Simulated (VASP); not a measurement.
A convergence study with VASP on TiN (rock salt): a few settings are varied, all else stays as given below, so the limit is that of these other settings.

```
CELL_PARAMETERS angstrom
      0.00000     2.12000     2.12000
      2.12000     0.00000     2.12000
      2.12000     2.12000     0.00000
ATOMIC_POSITIONS crystal
  Ti 0.00000 0.00000 0.00000
  N  0.50000 0.50000 0.50000
```

These are PBEsol GGA, VASP's PBE PAW potentials (set 64) (plane waves; VASP 6.6.1) values and carry that method's errors. The last row used: 700 eV cut-off, 23×23×23 Γ-centred mesh, second-order Methfessel-Paxton smearing of 0.40 eV, potentials Ti_sv N. E is the energy extrapolated to zero smearing, while the pressure is that at the smearing given, with no such extrapolation. ISMEAR = -1 is Fermi-Dirac smearing, 0 Gaussian, 1 and 2 Methfessel-Paxton of that order.

```csv
setting,E (eV/atom),pressure (GPa),irreducible k-points
"ISMEAR = -1, SIGMA = 0.01, 8×8×8 mesh",-10.3809,-6.74,29
"ISMEAR = -1, SIGMA = 0.2, 8×8×8 mesh",___,___,29
"ISMEAR = 0, SIGMA = 0.01, 8×8×8 mesh",-10.3809,-6.75,29
"ISMEAR = 0, SIGMA = 0.2, 8×8×8 mesh",-10.3835,-6.68,29
"ISMEAR = 1, SIGMA = 0.01, 8×8×8 mesh",-10.3808,-6.76,29
"ISMEAR = 1, SIGMA = 0.2, 8×8×8 mesh",-10.3827,-6.76,29
"ISMEAR = 2, SIGMA = 0.01, 8×8×8 mesh",-10.3808,-6.76,29
"ISMEAR = 2, SIGMA = 0.2, 8×8×8 mesh",-10.3824,-6.75,29
"ISMEAR = -1, SIGMA = 0.05, 17×17×17 mesh",-10.3889,-6.92,165
"ISMEAR = -1, SIGMA = 0.2, 17×17×17 mesh",___,___,165
"ISMEAR = 0, SIGMA = 0.05, 17×17×17 mesh",-10.3889,-6.96,165
"ISMEAR = 0, SIGMA = 0.2, 17×17×17 mesh",-10.3888,-6.86,165
"ISMEAR = 1, SIGMA = 0.05, 17×17×17 mesh",-10.3889,-6.96,165
"ISMEAR = 1, SIGMA = 0.2, 17×17×17 mesh",-10.3889,-6.96,165
"ISMEAR = 2, SIGMA = 0.05, 17×17×17 mesh",-10.3889,-6.96,165
"ISMEAR = 2, SIGMA = 0.2, 17×17×17 mesh",-10.3889,-6.96,165
"ISMEAR = -1, SIGMA = 0.05, 23×23×23 mesh",-10.3891,-6.92,364
"ISMEAR = -1, SIGMA = 0.4, 23×23×23 mesh",-10.3875,-4.13,364
"ISMEAR = 0, SIGMA = 0.05, 23×23×23 mesh",-10.3892,-6.96,364
"ISMEAR = 0, SIGMA = 0.4, 23×23×23 mesh",-10.3887,-6.54,364
"ISMEAR = 1, SIGMA = 0.05, 23×23×23 mesh",-10.3892,-6.96,364
"ISMEAR = 1, SIGMA = 0.4, 23×23×23 mesh",-10.3888,-6.96,364
"ISMEAR = 2, SIGMA = 0.05, 23×23×23 mesh",-10.3892,-6.96,364
"ISMEAR = 2, SIGMA = 0.4, 23×23×23 mesh",-10.3888,-6.96,364
```

### Question
Fill in the missing entries.

### Answer

- ISMEAR = -1, SIGMA = 0.2, 17×17×17 mesh, E (eV/atom): -10.3886
- ISMEAR = -1, SIGMA = 0.2, 17×17×17 mesh, pressure (GPa): -6.27
- ISMEAR = -1, SIGMA = 0.2, 8×8×8 mesh, E (eV/atom): -10.3859
- ISMEAR = -1, SIGMA = 0.2, 8×8×8 mesh, pressure (GPa): -6.18

VASP warned of too few bands at ISMEAR = -1, SIGMA = 0.2, 8×8×8 mesh; ISMEAR = -1, SIGMA = 0.2, 17×17×17 mesh; ISMEAR = -1, SIGMA = 0.4, 23×23×23 mesh; ISMEAR = 0, SIGMA = 0.4, 23×23×23 mesh; ISMEAR = 1, SIGMA = 0.4, 23×23×23 mesh; ISMEAR = 2, SIGMA = 0.4, 23×23×23 mesh.

Left out are rungs that failed or repeat a setting and relaxations that didn't move; long series are thinned to 24 rows.

The compound is TiN in the rock salt structure. The cell was not relaxed at this level. The electron count is odd and the run is not spin-polarised, which forces a metal.
